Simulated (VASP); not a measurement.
# A slab model of MgSe (001), 3 units, part 3 of 3

Wanted: how MgSe (001), 3 units relaxes, and what it costs to take an electron out.

VASP 6.6.1; PBE; plane waves and PAW (Mg, Se).

So far. Step 2 (Relaxing the slab): The run ended after 4 ionic steps, 0.118 eV below its first step, once the forces on the free atoms met EDIFFG = -0.03. Step 3 (Potential and states of the slab): The vacuum level lies 5.40 eV above the highest filled level at the upper face; both faces agree, as the slab has next to no dipole.

## Step 4: The slab in a field, field -0.1

A field across the slab, with the atoms held, gives the electronic response: the dipole changes linearly with the field, and the energy has a linear term from the slab's own dipole and a quadratic one from its polarisability.

Contents of INCAR:

```
SYSTEM = MgSe
PREC = Normal
ENCUT = 300
EDIFF = 1E-06
NELM = 120
ISMEAR = 0
SIGMA = 0.05
LREAL = .FALSE.
ALGO = Fast
GGA = PE
NBANDS = 18
LORBIT = 11
LWAVE = .FALSE.
LCHARG = .FALSE.
KPAR = 2
IDIPOL = 3
LDIPOL = .TRUE.
DIPOL = 0.5 0.5 0.5
EFIELD = -0.1
LVHAR = .TRUE.
```

Contents of POSCAR:

```
MgSe
1.0
    3.8608030300      0.0000000000      0.0000000000
    0.0000000000      3.8608030300      0.0000000000
    0.0000000000      0.0000000000     23.4600000000
Mg Se
3 3
Direct
    0.5000000000      0.5000000000      0.3879121663
    0.0000000000      0.0000000000      0.5000000000
    0.5000000000      0.5000000000      0.6120878337
    0.0000000000      0.0000000000      0.3789018208
    0.5000000000      0.5000000000      0.5000000000
    0.0000000000      0.0000000000      0.6210981792
```

Contents of KPOINTS:

```
Automatic mesh
0
Gamma
8 8 1
0 0 0
```

Potentials, in the order of the species: Mg and Se (PBE family, release 64).

On the command line:

```sh
$ mpirun -np 2 vasp_std
```

The log of the run:

```text
[... set-up lines as in an earlier step ...]
 entering main loop
       N       E                     dE             d eps       ncg     rms          rms(c)
DAV:   1     0.121703880200E+03    0.12170E+03   -0.58404E+03   540   0.614E+02
DAV:   2    -0.486008246494E+01   -0.12656E+03   -0.12381E+03   780   0.141E+02
DAV:   3    -0.225825446500E+02   -0.17722E+02   -0.17651E+02   616   0.599E+01
DAV:   4    -0.231070070929E+02   -0.52446E+00   -0.52404E+00   762   0.128E+01
DAV:   5    -0.231150574855E+02   -0.80504E-02   -0.80487E-02   724   0.137E+00    0.530E+00
RMM:   6    -0.220486137795E+02    0.10664E+01   -0.14934E+00   581   0.466E+00    0.322E+00
RMM:   7    -0.218769355391E+02    0.17168E+00   -0.15012E+00   665   0.459E+00    0.153E+00
RMM:   8    -0.218772417324E+02   -0.30619E-03   -0.19520E-01   645   0.192E+00    0.510E-01
RMM:   9    -0.218666456326E+02    0.10596E-01   -0.30912E-02   696   0.784E-01    0.122E-01
RMM:  10    -0.218681317679E+02   -0.14861E-02   -0.11465E-02   677   0.411E-01    0.163E-01
RMM:  11    -0.218674277577E+02    0.70401E-03   -0.14036E-03   695   0.182E-01    0.431E-02
RMM:  12    -0.218677330140E+02   -0.30526E-03   -0.12058E-03   681   0.141E-01    0.347E-02
RMM:  13    -0.218678277214E+02   -0.94707E-04   -0.17315E-04   717   0.603E-02    0.229E-02
RMM:  14    -0.218680457999E+02   -0.21808E-03   -0.97961E-05   679   0.415E-02    0.598E-03
RMM:  15    -0.218681817978E+02   -0.13600E-03   -0.44591E-05   694   0.252E-02    0.589E-03
RMM:  16    -0.218682285896E+02   -0.46792E-04   -0.92223E-06   611   0.119E-02    0.246E-03
RMM:  17    -0.218682582281E+02   -0.29639E-04   -0.45790E-06   571   0.744E-03    0.236E-03
RMM:  18    -0.218682673380E+02   -0.91099E-05   -0.16354E-06   532   0.459E-03    0.137E-03
RMM:  19    -0.218682725299E+02   -0.51918E-05   -0.11051E-06   528   0.358E-03    0.471E-04
RMM:  20    -0.218682773403E+02   -0.48104E-05   -0.27981E-07   426   0.210E-03    0.759E-04
RMM:  21    -0.218682806706E+02   -0.33303E-05   -0.96727E-08   346   0.140E-03    0.347E-04
RMM:  22    -0.218682819914E+02   -0.13208E-05   -0.19398E-07   396   0.176E-03    0.495E-04
RMM:  23    -0.218682827152E+02   -0.72384E-06   -0.68777E-09   284   0.104E-03
   1 F= -.21868283E+02 E0= -.21868283E+02  d E =-.292170E-15
```

Elapsed: 9.2 s, on 2 MPI ranks of Intel Xeon 6975P-C (Granite Rapids), shared host; peak memory 0.34 GiB.

Parts of OUTCAR (step 4):

```text
The static configuration has the point symmetry D_4h.

 Found     15 irreducible k-points:

   NELECT =      24.0000    total number of electrons

 dipolmoment           0.000000      0.000000     -0.062645 electrons x Angstroem

 E-fermi :  -2.1782

 k-point     1 :       0.0000    0.0000    0.0000
  band No.  band energies     occupation
    ...
      8      -3.0399      2.00000
      9      -2.9562      2.00000
     10      -2.9562      2.00000
     11      -2.5081      2.00000
     12      -2.5081      2.00000
     13      -0.2247      0.00000
     14       0.4866      0.00000
     15       0.8238      0.00000
     16       2.0688      0.00000
     17       2.2600      0.00000
    ...

 k-point     2 :       0.1250    0.0000    0.0000
  band No.  band energies     occupation
    ...
      8      -3.6727      2.00000
      9      -3.1474      2.00000
     10      -2.8976      2.00000
     11      -2.6758      2.00000
     12      -2.4863      2.00000
     13       0.4245      0.00000
     14       0.9182      0.00000
     15       1.0669      0.00000
     16       2.4297      0.00000
     17       2.6696      0.00000
    ...

  Total       -1.5802258     -1.5802258      0.1057635      0.0000000      0.0000000     -0.0000000
  in kB       -7.2401312     -7.2401312      0.4845771      0.0000000      0.0000000     -0.0000000
  external PRESSURE =      -4.6652284 kB  Pullay stress =       0.0000000 kB

 POSITION                                       TOTAL-FORCE (eV/Angst)
 -----------------------------------------------------------------------------------
      1.93040      1.93040      9.10042         0.000000      0.000000      0.015707
      0.00000      0.00000     11.73000         0.000000     -0.000000      0.036441
      1.93040      1.93040     14.35958         0.000000      0.000000      0.047306
      0.00000      0.00000      8.88904         0.000000     -0.000000     -0.039585
      1.93040      1.93040     11.73000        -0.000000     -0.000000     -0.036027
      0.00000      0.00000     14.57096         0.000000     -0.000000     -0.023843
 -----------------------------------------------------------------------------------
    total drift:                               -0.000000     -0.000000     -0.000073

  FREE ENERGIE OF THE ION-ELECTRON SYSTEM (eV)
  ---------------------------------------------------
  free  energy   TOTEN  =       -21.8682827152 eV

  energy  without entropy=      -21.8682827152  energy(sigma->0) =      -21.86828272

 vacuum level on the upper side and lower side of the slab         3.694         2.202

 total charge
# of ion       s       p       d       tot
------------------------------------------
    1        0.145   0.112   0.029   0.286
    2        0.142   0.118   0.031   0.291
    3        0.144   0.112   0.029   0.286
    4        1.437   2.448   0.008   3.893
    5        1.434   2.517   0.013   3.964
    6        1.437   2.447   0.008   3.893
--------------------------------------------------
tot          4.739   7.755   0.120  12.613

[... 8 parts as in an earlier step ...]

[... 5 further parts left out ...]
```

This step gave:

```yaml
electronic_cycles: 23
fermi_energy: -2.178 eV
dipole_moment: 0, 0, -0.06265 e·Å
gap_on_the_k_mesh: 1.846 eV
least_direct_gap_on_the_k_mesh: 2.283 eV
```

Zero at the Fermi level. Planar average of the electrostatic potential against height:

height (Å), planar average of the electrostatic potential (eV) and a bar from the least value:
```
        0       5.13 #############################
        1       4.43 ###########################
        2       4.53 ###########################
        3       4.63 ############################
        4       4.73 ############################
        5       4.83 ############################
        6       4.92 ############################
        7       4.77 ############################
        8       1.36 #####################
        9      -9.66 
       10       1.49 ######################
       11      -2.10 ###############
       12      -9.03 #
       13       2.66 ########################
       14      -5.92 #######
       15      -6.06 #######
       16       4.33 ###########################
       17       5.22 #############################
       18       5.37 #############################
       19       5.47 #############################
       20       5.57 #############################
       21       5.67 ##############################
       22       5.77 ##############################
       23       5.87 ##############################
```

VASP counts the dipole in electrons times Å, so a positive number points the physical dipole along −c. A positive EFIELD is likewise a physical field along −c.

Energy at zero smearing: -21.86828 eV.

## Step 5: The slab in a field, field 0.1

Edit INCAR of step 4 so:

```diff
@@ -18,3 +18,3 @@
 DIPOL = 0.5 0.5 0.5
-EFIELD = -0.1
+EFIELD = 0.1
 LVHAR = .TRUE.
```

POSCAR is that of step 4.

KPOINTS is that of step 4.

On the command line:

```sh
$ mpirun -np 2 vasp_std
```

The log of the run:

```text
[... set-up lines as in an earlier step ...]
 entering main loop
       N       E                     dE             d eps       ncg     rms          rms(c)
DAV:   1     0.121905226163E+03    0.12191E+03   -0.58389E+03   540   0.614E+02
DAV:   2    -0.594219842808E+01   -0.12785E+03   -0.12476E+03   820   0.142E+02
DAV:   3    -0.226191185949E+02   -0.16677E+02   -0.16618E+02   604   0.589E+01
DAV:   4    -0.231071104487E+02   -0.48799E+00   -0.48749E+00   780   0.125E+01
DAV:   5    -0.231150604935E+02   -0.79500E-02   -0.79470E-02   724   0.135E+00    0.530E+00
RMM:   6    -0.220487500581E+02    0.10663E+01   -0.14880E+00   582   0.466E+00    0.322E+00
RMM:   7    -0.218769397131E+02    0.17181E+00   -0.14908E+00   667   0.458E+00    0.153E+00
RMM:   8    -0.218771383690E+02   -0.19866E-03   -0.19253E-01   649   0.191E+00    0.507E-01
RMM:   9    -0.218666795513E+02    0.10459E-01   -0.30435E-02   696   0.780E-01    0.122E-01
RMM:  10    -0.218681190859E+02   -0.14395E-02   -0.11048E-02   680   0.407E-01    0.161E-01
RMM:  11    -0.218674296566E+02    0.68943E-03   -0.13961E-03   695   0.181E-01    0.415E-02
RMM:  12    -0.218677252806E+02   -0.29562E-03   -0.10920E-03   678   0.136E-01    0.355E-02
RMM:  13    -0.218678282655E+02   -0.10298E-03   -0.16350E-04   713   0.592E-02    0.218E-02
RMM:  14    -0.218680604926E+02   -0.23223E-03   -0.93017E-05   679   0.408E-02    0.569E-03
RMM:  15    -0.218681834893E+02   -0.12300E-03   -0.40394E-05   690   0.240E-02    0.503E-03
RMM:  16    -0.218682342025E+02   -0.50713E-04   -0.97817E-06   612   0.120E-02    0.261E-03
RMM:  17    -0.218682586937E+02   -0.24491E-04   -0.37635E-06   553   0.661E-03    0.205E-03
RMM:  18    -0.218682691941E+02   -0.10500E-04   -0.21043E-06   542   0.494E-03    0.160E-03
RMM:  19    -0.218682724912E+02   -0.32972E-05   -0.10903E-06   516   0.375E-03    0.564E-04
RMM:  20    -0.218682782277E+02   -0.57365E-05   -0.23203E-07   416   0.198E-03    0.499E-04
RMM:  21    -0.218682808369E+02   -0.26092E-05   -0.57331E-08   322   0.126E-03    0.294E-04
RMM:  22    -0.218682823078E+02   -0.14709E-05   -0.88558E-08   344   0.147E-03    0.256E-04
RMM:  23    -0.218682830049E+02   -0.69707E-06   -0.12452E-08   294   0.113E-03
   1 F= -.21868283E+02 E0= -.21868283E+02  d E =-.627679E-15
```

It took 10 s on 2 MPI ranks; peak memory 0.33 GiB.

Parts of OUTCAR (step 5):

```text
   NELECT =      24.0000    total number of electrons

 dipolmoment           0.000000      0.000000      0.062643 electrons x Angstroem

 E-fermi :  -2.1816

 k-point     1 :       0.0000    0.0000    0.0000
  band No.  band energies     occupation
    ...
      8      -3.0399      2.00000
      9      -2.9562      2.00000
     10      -2.9562      2.00000
     11      -2.5081      2.00000
     12      -2.5081      2.00000
     13      -0.2247      0.00000
     14       0.4867      0.00000
     15       0.8238      0.00000
     16       2.0688      0.00000
     17       2.2581      0.00000
    ...

  Total       -1.5798308     -1.5798308      0.1062162      0.0000000     -0.0000000      0.0000000
  in kB       -7.2383215     -7.2383215      0.4866514      0.0000000     -0.0000000      0.0000000
  external PRESSURE =      -4.6633305 kB  Pullay stress =       0.0000000 kB

 POSITION                                       TOTAL-FORCE (eV/Angst)
 -----------------------------------------------------------------------------------
      1.93040      1.93040      9.10042        -0.000000      0.000000     -0.047319
      0.00000      0.00000     11.73000        -0.000000     -0.000000     -0.036452
      1.93040      1.93040     14.35958         0.000000     -0.000000     -0.015700
      0.00000      0.00000      8.88904        -0.000000     -0.000000      0.023666
      1.93040      1.93040     11.73000         0.000000     -0.000000      0.036008
      0.00000      0.00000     14.57096        -0.000000     -0.000000      0.039797
 -----------------------------------------------------------------------------------
    total drift:                               -0.000000     -0.000000      0.000101

  FREE ENERGIE OF THE ION-ELECTRON SYSTEM (eV)
  ---------------------------------------------------
  free  energy   TOTEN  =       -21.8682830049 eV

  energy  without entropy=      -21.8682830049  energy(sigma->0) =      -21.86828300

 vacuum level on the upper side and lower side of the slab         2.202         3.694

[... 9 parts as in an earlier step ...]

[... 8 further parts left out ...]
```

Numbers from this step:

| Quantity | Value |
| --- | --- |
| Fermi energy | -2.182 eV |
| dipole moment | 0, 0, 0.06264 e·Å |

Zero at the Fermi level. The planar average of the electrostatic potential by height:

| height (Å) | planar average of the electrostatic potential (eV) |
| --- | --- |
| 0 | 5.13 |
| 1 | 5.82 |
| 2 | 5.72 |
| 3 | 5.62 |
| 4 | 5.52 |
| 5 | 5.42 |
| 6 | 5.31 |
| 7 | 4.99 |
| 8 | 1.47 |
| 9 | -9.58 |
| 10 | 1.55 |
| 11 | -2.08 |
| 12 | -9.03 |
| 13 | 2.62 |
| 14 | -5.98 |
| 15 | -6.14 |
| 16 | 4.19 |
| 17 | 4.92 |
| 18 | 4.88 |
| 19 | 4.78 |
| 20 | 4.68 |
| 21 | 4.58 |
| 22 | 4.48 |
| 23 | 4.39 |

Energy at zero smearing: -21.86828 eV.

## Step 6: Derived quantities

This step: slab, PBE; plane waves and PAW (VASP 6.6.1).

This step runs nothing: it gathers the runs above.

This step gave:

* polarisability per area of the slab or monolayer: 0.6052 Å
* ionisation potential at the upper face: 5.398 eV

VASP counts both for electrons: a positive EFIELD is a field along -c, and a positive dipole, in electrons times A, points along -c. Field, by row:

| EFIELD (eV/Å) | dipole along z (e Å) | energy change (eV) |
| --- | --- | --- |
| -0.1 | -0.06265 | -0.003132 |
| 0 | 0 | 0 |
| 0.1 | 0.06264 | -0.003132 |

The polarisability is the slope of the dipole against the field, as a volume for each unit of area.

## Step 7: What came out

| Item | Value |
| --- | --- |
| ionisation potential of the slab | 5.40 eV |
| polarisability per area of the slab or monolayer | 0.605 Å |

What this shows: The ionisation potential is 5.40 eV at both faces. The atom that ends on top (Se) moved outwards by 0.11 Å, counted from the mean of all atoms. Semilocal band edges put the ionisation potential too low and the gap too small. The cell in the plane was kept as given and was not relaxed here. The slab has a gap, so the level below the vacuum is counted from the highest filled level.

[Lines on the potential files, build, host, timing and source positions are cut from VASP's logs without a mark.]

[Logs are printed without paths, hosts, clocks, repeated set-up lines and the standing remarks that a program may print on its own settings, such as how far it seeks lower states.]

[Hosts, paths, dates, database ids (printed as entryN), source tags and the programs' standing remarks are cut or masked in the printed files.]

[In band tables of VASP the shares of atoms and orbitals are scaled to a sum of 1 inside the atoms' spheres.]

[Runs that stopped without an error message from VASP are left out.]
